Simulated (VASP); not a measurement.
All values below come from AM05 GGA, VASP's PBE PAW potentials (set 64) (plane waves; VASP).

A VASP calculation is set up with these files.

**INCAR**
```
ALGO=Normal
EDIFF=1E-7
ENCUT=520
GGA=AM
ISIF=2
ISMEAR=-5
ISPIN=2
LASPH=T
LCHARG=T
LEFG=T
LMAXMIX=4
LORBIT=11
LREAL=F
LWAVE=F
MAGMOM=-0.0 3*0.2
NEDOS=601
NELM=100
PREC=Accurate
SYSTEM=Ni3Al
```

File KPOINTS:
```
kpoints
0
Gamma
  10 10 10
```

### POSCAR
```
Ni3Al
3.5177640
  1.0000000534   0.0000000000   0.0000000000
  0.0000000000   1.0000000534   0.0000000000
  0.0000000000   0.0000000000   1.0000000534
Al Ni
1 3
Cartesian
  0.0000000000   0.0000000000   0.0000000000
  0.0000000000   0.5000000267   0.5000000267
  0.5000000267   0.0000000000   0.5000000267
  0.5000000267   0.5000000267   0.0000000000
```

POTCAR, in this order: Al Ni (PBE.64 set). Program: vasp_std.

Question: Predict the energy per atom (σ→0), cell moment, band gap (on the k-mesh).

Answer: 
* **energy per atom (σ→0)**: -5.870 eV/atom
* **cell moment**: 0.00 μB (this run lost its small starting moments; real Ni3Al is a weak ferromagnet, and one start doesn't show that the nonmagnetic state is the lowest at this level)
* **band gap (on the k-mesh)**: none (metal, semimetal or under 0.01 eV)

OSZICAR:
```
...
DAV:  16    -0.234780380122E+02    0.14863E-05   -0.60420E-05  5724   0.122E-01    0.140E-02
DAV:  17    -0.234780324806E+02    0.55316E-05   -0.19990E-05  5364   0.760E-02    0.567E-03
DAV:  18    -0.234780320590E+02    0.42157E-06   -0.18314E-06  5264   0.209E-02    0.431E-03
DAV:  19    -0.234780314836E+02    0.57542E-06   -0.12540E-06  4980   0.170E-02    0.242E-03
DAV:  20    -0.234780317975E+02   -0.31387E-06   -0.79693E-08  2460   0.525E-03    0.889E-04
DAV:  21    -0.234780321572E+02   -0.35973E-06   -0.22174E-08  2404   0.196E-03    0.425E-04
DAV:  22    -0.234780321651E+02   -0.79467E-08   -0.22105E-08  2392   0.277E-03
   1 F= -.23478032E+02 E0= -.23478032E+02  d E =0.000000E+00  mag=    -0.0000
```

The compound is Ni3Al in the L1_2 structure. It was relaxed first.
